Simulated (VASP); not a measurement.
Consider the following.

```yaml
crystal:
  lattice:
    - [1.25644, -2.17621, 0.00000]
    - [1.25644, 2.17621, 0.00000]
    - [0.00000, 0.00000, 7.64833]
  atoms:
    - { symbol: B, position: [0.33333, 0.66667, 0.25000] }
    - { symbol: B, position: [0.66667, 0.33333, 0.75000] }
    - { symbol: N, position: [0.66667, 0.33333, 0.25000] }
    - { symbol: N, position: [0.33333, 0.66667, 0.75000] }
```

These are PBE GGA, VASP's PBE PAW potentials (set 64) (plane waves; VASP) values and carry that method's errors. Numerical set-up: 600 eV cut-off, 10×10×4 Γ-centred mesh, Gaussian smearing of 0.050 eV, potentials B N.

Without a dispersion term in the relaxation, distances and binding between the weakly bound layers, chains or molecules are unreliable, and so is what depends on them.

Each row applies one change to this cell, which was relaxed at other settings and keeps the small stress of the first row; at a fixed cut-off the stress holds a Pulay part, so it need not integrate to ΔE exactly. Stress is in GPa, positive when the cell is compressed.

```tsv
change	ΔE (meV/atom)	σxx	σyy	σzz	largest shear component, with its sign (GPa)
none	0.0	-0.29	-0.29	0.19	0.00
biaxial strain of -2.0 % in the xy plane	25.5	20.09	20.09	0.20	0.00
shear strain γ_xz = +2.0 %	0.0	-0.33	-0.30	0.19	-0.03
uniaxial strain of +1.5 % along z	-0.4	-0.28	-0.28	0.09	0.00
uniaxial strain of -1.5 % along y	6.0	1.95	12.04	0.19	0.00
biaxial strain of -2.0 % in the xz plane with the ions relaxed	10.9	15.97	3.39	0.36	0.00
biaxial strain of -1.0 % in the yz plane	2.9	1.19	7.88	0.27	0.00
shear strain γ_yz = +1.5 %	0.0	-0.29	-0.31	0.19	-0.02
biaxial strain of -3.0 % in the xy plane	58.8	31.82	31.82	0.21	0.00
```

Failed runs are left out, and for metals the shear rows, which the mesh's noise covers.

The compound is BN in the hex structure.
